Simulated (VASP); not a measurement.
These are PBEsol GGA, VASP's PBE PAW potentials (set 64) (plane waves; VASP) values and carry that method's errors.

VASP input:

POSCAR:
```
LiIrF6
1
    2.5307400000     1.4611230000     4.5420000000
   -2.5307400000     1.4611230000     4.5420000000
    0.0000000000    -2.9222470000     4.5420000000
Li Ir F
1 1 6
Direct
  0.5093200000   0.5008200000   0.4912150000
  0.0089900000  -0.0125970000   0.0067940000
  0.2288610000   0.8988610000   0.6538760000
  0.6269900000   0.2314660000   0.8817410000
  0.8913740000   0.6268980000   0.2283180000
  0.7684900000   0.1273200000   0.3494930000
  0.3585990000   0.7575570000   0.1193270000
  0.1073770000   0.3696760000   0.7692370000
```

**KPOINTS**
```
Automatic mesh
0
Gamma
6 6 6
0 0 0
```

**INCAR**
```
! general
SYSTEM   =  LiIrF6
PREC     =  Accurate
ENCUT    =  400   ! plane-wave cut-off (eV)
LREAL    =  .FALSE.
LASPH    =  .TRUE.   ! aspherical one-centre terms

! electronic loop
EDIFF    =  1E-6   ! SCF stop (eV)
NELM     =  100   ! most electronic steps
ALGO     =  Normal
LMAXMIX  =  6

! smearing
ISMEAR   =  -1
SIGMA    =  0.1

! functional
GGA      =  PS   ! PBEsol

! ions
ISIF     =  2   ! forces and stress, cell fixed

! output
LWAVE    =  .FALSE.
LCHARG   =  .FALSE.
```

POTCAR, in this order: Li_sv Ir F (PBE.64 set). Program: vasp_std.

The run wrote:

**OSZICAR**
```
       N       E                     dE             d eps       ncg     rms          rms(c)
DAV:   1     0.467012080058E+03    0.46701E+03   -0.26194E+04  7264   0.139E+03
DAV:   2    -0.965922403865E+01   -0.47667E+03   -0.46850E+03  8368   0.404E+02
DAV:   3    -0.441142786234E+02   -0.34455E+02   -0.34149E+02  8512   0.116E+02
DAV:   4    -0.464279808423E+02   -0.23137E+01   -0.23098E+01 13296   0.206E+01
DAV:   5    -0.464751516889E+02   -0.47171E-01   -0.47169E-01  8592   0.228E+00    0.541E+01
DAV:   6    -0.384513467538E+02    0.80238E+01   -0.29002E+01 10080   0.486E+01    0.289E+01
DAV:   7    -0.380753013509E+02    0.37605E+00   -0.39990E+00 10608   0.203E+01    0.171E+01
DAV:   8    -0.379703089009E+02    0.10499E+00   -0.77084E-01 11016   0.100E+01    0.329E+00
DAV:   9    -0.379285907403E+02    0.41718E-01   -0.14115E-01  9016   0.302E+00    0.685E-01
DAV:  10    -0.379206947052E+02    0.78960E-02   -0.14121E-02  9456   0.124E+00    0.283E-01
DAV:  11    -0.379182239552E+02    0.24707E-02   -0.94942E-03  9368   0.943E-01    0.208E-01
DAV:  12    -0.379182810038E+02   -0.57049E-04   -0.14309E-03  9320   0.283E-01    0.124E-01
DAV:  13    -0.379182965362E+02   -0.15532E-04   -0.26265E-04  9448   0.137E-01    0.736E-02
DAV:  14    -0.379182958604E+02    0.67579E-06   -0.67517E-05 10592   0.820E-02    0.142E-02
DAV:  15    -0.379183014970E+02   -0.56366E-05   -0.16302E-05  9088   0.385E-02    0.595E-03
DAV:  16    -0.379183027069E+02   -0.12099E-05   -0.17418E-06  6368   0.110E-02    0.508E-03
DAV:  17    -0.379183031410E+02   -0.43415E-06   -0.95308E-07  5696   0.763E-03
   1 F= -.37918303E+02 E0= -.37755702E+02  d E =-.325203E+00
```

OUTCAR:
```
------------------------ aborting loop because EDIFF is reached ----------------------------------------
  FORCE on cell =-STRESS in cart. coord.  units (eV):
  Direction    XX          YY          ZZ          XY          YZ          ZX
  --------------------------------------------------------------------------------------
  Total       -3.3799975     -1.8113227     -3.0691883      3.0040440     -3.8876364     -1.7947341
  in kB      -53.7395683    -28.7987492    -48.7979215     47.7621740    -61.8106679    -28.5350027
  external PRESSURE =     -43.7787463 kB  Pullay stress =       0.0000000 kB
  volume of cell :      100.77
      direct lattice vectors                 reciprocal lattice vectors
     2.530740000  1.461123000  4.542000000     0.197570671  0.114067487  0.073389117
    -2.530740000  1.461123000  4.542000000    -0.197570671  0.114067487  0.073389117
     0.000000000 -2.922247000  4.542000000     0.000000000 -0.228134974  0.073389092
 POSITION                                       TOTAL-FORCE (eV/Angst)
 -----------------------------------------------------------------------------------
      0.02151      0.04049      6.81915         0.066897     -0.221905      0.018868
     -2.47611      1.43600      4.55648        -5.650415     -0.798667     -0.268671
     -1.69560     -0.26305      8.09202         2.333361      3.026854     -2.659537
      1.00097     -1.32236      7.90397         0.938315     -0.065020      0.890923
      0.66932      1.55118      7.93301         0.263555     -0.596001     -0.129738
      1.62263      0.28758      5.65617        -0.404141     -1.133654      0.544092
     -1.00966      1.28214      5.61156         2.176463     -0.260077      1.637939
     -0.66381     -1.55087      5.66065         0.275965      0.048470     -0.033877
 -----------------------------------------------------------------------------------
    total drift:                               -0.000690      0.001363      0.000652
  FREE ENERGIE OF THE ION-ELECTRON SYSTEM (eV)
  ---------------------------------------------------
  free  energy   TOTEN  =       -37.9183031410 eV

  energy  without entropy=      -37.5930998640  energy(sigma->0) =      -37.75570150
```
(Selected blocks of OUTCAR.)

### OUTCAR
```
 val. band max:       -0.2801667754   @ k =   0.1667   0.3333   0.3333

 cond. band min:      -0.2792590905   @ k =   0.1667   0.5000   0.5000


 Fermi energy:        -0.2795617731

 k-point     1 :       0.0000    0.0000    0.0000
  band No.  band energies     occupation
      1     -43.0421      2.00000
      2     -24.2244      2.00000
      3     -23.6797      2.00000
      4     -23.1674      2.00000
      5     -23.0278      2.00000
      6     -22.4840      2.00000
      7     -22.1090      2.00000
      8      -8.1054      2.00000
      9      -7.5208      2.00000
     10      -7.2110      2.00000
     11      -7.0031      2.00000
     12      -6.9512      2.00000
     13      -6.4759      2.00000
     14      -5.6210      2.00000
     15      -5.4608      2.00000
     16      -5.1958      2.00000
     17      -4.1212      2.00000
     18      -4.0188      2.00000
     19      -3.7167      2.00000
     20      -3.6034      2.00000
     21      -3.4720      2.00000
     22      -3.2845      2.00000
     23      -3.0906      2.00000
     24      -2.9179      2.00000
     25      -2.7445      2.00000
     26      -0.5412      1.86388
     27      -0.4289      1.63320
     28      -0.3969      1.52767
     29       3.2577      0.00000
     30       3.9130      0.00000
     31       5.6593      0.00000
     32      10.9596      0.00000

 k-point     2 :       0.1667   -0.0000   -0.0000
  band No.  band energies     occupation
      1     -43.0421      2.00000
      2     -24.2055      2.00000
      3     -23.6746      2.00000
      4     -23.1793      2.00000
      5     -23.0316      2.00000
      6     -22.4837      2.00000
      7     -22.1170      2.00000
      8      -8.1317      2.00000
      9      -7.5697      2.00000
     10      -7.1860      2.00000
     11      -6.9793      2.00000
     12      -6.9419      2.00000
     13      -6.4483      2.00000
     14      -5.5944      2.00000
     15      -5.3447      2.00000
     16      -5.0880      2.00000
...
```

At this cut-off the stress carries a Pulay error, which pulls relaxed volumes low. The run is not spin-polarised and leaves out spin-orbit coupling. Both matter for the partly filled 5d shell of Ir(V), so the metallic bands at the Fermi level needn't be those of the true ground state.

The structure comes from a measured LiIrF6 entry of the Crystallography Open Database, whose conditions weren't checked. The cell was not relaxed at this level, atoms are displaced from their ideal sites.
